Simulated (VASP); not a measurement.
All values below come from PBE GGA, VASP's PBE PAW potentials (set 64) (plane waves; VASP 6.6.1).

Input for VASP

INCAR:
```
ALGO = Normal
DIPOL = 0.5 0.5 0.5
EDIFF = 1E-6
ENCUT = 400
GGA = PE
IDIPOL = 3
ISMEAR = 1
LASPH = T
LCHARG = F
LDIPOL = T
LORBIT = 11
LREAL = F
LVHAR = T
LWAVE = F
NELM = 100
NELMIN = 4
PREC = Normal
SIGMA = 0.1
SYSTEM = Si(110) slab
```

KPOINTS:
```
Automatic mesh
0
Gamma
5 7 1
```

File POSCAR:
```
Si(110) slab
1
    5.4685391792     0.0000000000     0.0000000000
    0.0000000000     3.8668412087     0.0000000000
    0.0000000000     0.0000000000    26.7042039221
Si
12
Direct
  0.1417588994   0.0000000000   0.6729499478
  0.3582411006   0.5000000000   0.6729499478
  0.6324361508   0.5000000000   0.6079080526
  0.8675638492   0.0000000000   0.6079080526
  0.1259957793   0.0000000000   0.5363308485
  0.3740042207   0.5000000000   0.5363308485
  0.6259957793   0.5000000000   0.4636691515
  0.8740042207   0.0000000000   0.4636691515
  0.1324361508   0.0000000000   0.3920919474
  0.3675638492   0.5000000000   0.3920919474
  0.6417588994   0.5000000000   0.3270500522
  0.8582411006   0.0000000000   0.3270500522
```

POTCAR, in this order: Si (PBE.64 set). Program: vasp_std. Read from the step before: WAVECAR.

Question: What does the run give for the energy per atom (σ→0), band gap (on the k-mesh)?

Answer: 
| Quantity | Value |
|---|---|
| energy per atom (σ→0) | -5.041 eV/atom |
| band gap (on the k-mesh) | none (metal, semimetal or under 0.01 eV) |

OSZICAR:
```
       N       E                     dE             d eps       ncg     rms          rms(c)
DAV:   1    -0.604876358696E+02   -0.60488E+02   -0.97011E-06   880   0.180E-02    0.355E-03
DAV:   2    -0.604876340277E+02    0.18419E-05   -0.51395E-06   774   0.150E-02    0.102E-03
DAV:   3    -0.604876341226E+02   -0.94969E-07   -0.12140E-06   631   0.496E-03    0.801E-04
DAV:   4    -0.604876341545E+02   -0.31889E-07   -0.22280E-07   463   0.219E-03
   1 F= -.60487634E+02 E0= -.60489175E+02  d E =0.462116E-02
```

The cell is a thin slab with vacuum, built from Si (diamond): (110) face, unreconstructed (1×1) and run without spin polarization. Symmetry keeps the two top atoms at the same height, so the surface can't buckle, which could open a gap. The missing gap belongs to this flat surface, not to bulk silicon or the real reconstructed face.
